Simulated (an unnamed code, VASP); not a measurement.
## AlPCl2 in VASP and in the unnamed code

Contents of INCAR:

```
SYSTEM = AlPCl2
  PREC = Accurate
  ENCUT = 520
  EDIFF = 1E-6
  ISMEAR = 0
  SIGMA = 0.02
  LREAL = .FALSE.
  LASPH = .TRUE.
  NELM = 100
  ALGO = Normal
  ISIF = 2
  LWAVE = .FALSE.
  LCHARG = .FALSE.
  LDIPOL = .TRUE.
  IDIPOL = 3
  DIPOL = 0.5 0.5 0.472
  GGA = PE
  IVDW = 12
  IBRION = 2
  NSW = 60
  EDIFFG = -0.01
```

The input KPOINTS:

```
regular mesh
0
G
  9 9 1
  0 0 0
```

The input POSCAR:

```
AlPCl2
1.0
    4.0084769492      0.0000000000      0.0000000000
   -2.0042384746      3.4714428685      0.0000000000
    0.0000000000      0.0000000000     33.9600000000
Al P Cl
1 1 2
Direct
    0.3333333333      0.6666666667      0.4832835651
    0.6666666667      0.3333333333      0.4606817159
    0.3333333333      0.6666666667      0.5450496190
    0.6666666667      0.3333333333      0.3996776795
```

Input for the unnamed code:

```yaml
crystal:
  lattice:
    - [4.0084769492, 0.0, 0.0]
    - [-2.0042384746, 3.4714428685, 0.0]
    - [0.0, 0.0, 33.96]
  atoms:
    - { symbol: Al, position: [0.3333333333, 0.6666666667, 0.4832835651] }
    - { symbol: P, position: [0.6666666667, 0.3333333333, 0.4606817159] }
    - { symbol: Cl, position: [0.3333333333, 0.6666666667, 0.545049619] }
    - { symbol: Cl, position: [0.6666666667, 0.3333333333, 0.3996776795] }
  periodic: [true, true, false]
basis:
  ecutwfc: 420
kpoints:
  mp_grid: { grid: [9, 9, 1] }
  band_path:
    path:
      - [0, 0, 0]
      - [0.5, 0, 0]
      - [0.333333333333, 0.333333333333, 0]
      - [0, 0, 0]
    npoints: 8
hamiltonian:
  xc: pbe
  dispersion: d3bj
scf:
  occupations: { method: gaussian, width: 0.02 }
output:
  forces: true
  stress: true
  eigenvalues: true
relax:
  adjacent_minimum: "off"
  f_tol: 0.01
  max_steps: 40
```

Change from the starting cell: biaxial strain +0.020, atoms relaxed.

Alike in both runs: task relaxation of the atoms; functional PBE; dispersion D3(BJ); k mesh 9 × 9 × 1; occupations gaussian, width 0.02 eV; no spin polarisation.

|  | VASP | unnamed code |
| --- | --- | --- |
| version | VASP 6.6.1 | unnamed code |
| potentials or method | VASP PAW PBE potentials, release 64 (Al, P, Cl) | scalar-relativistic, plane waves, PAW |
| plane-wave cutoff (eV) | 520 | 420 |
| valence electrons in the cell | 22 | 22 |

```tsv
	VASP	unnamed code	unnamed code less VASP
gap on the k mesh at the Fermi level, each at its own relaxed structure (eV)	1.90	1.90	-0.002
```

The unnamed code warned: «stress_scf_threshold_loose».
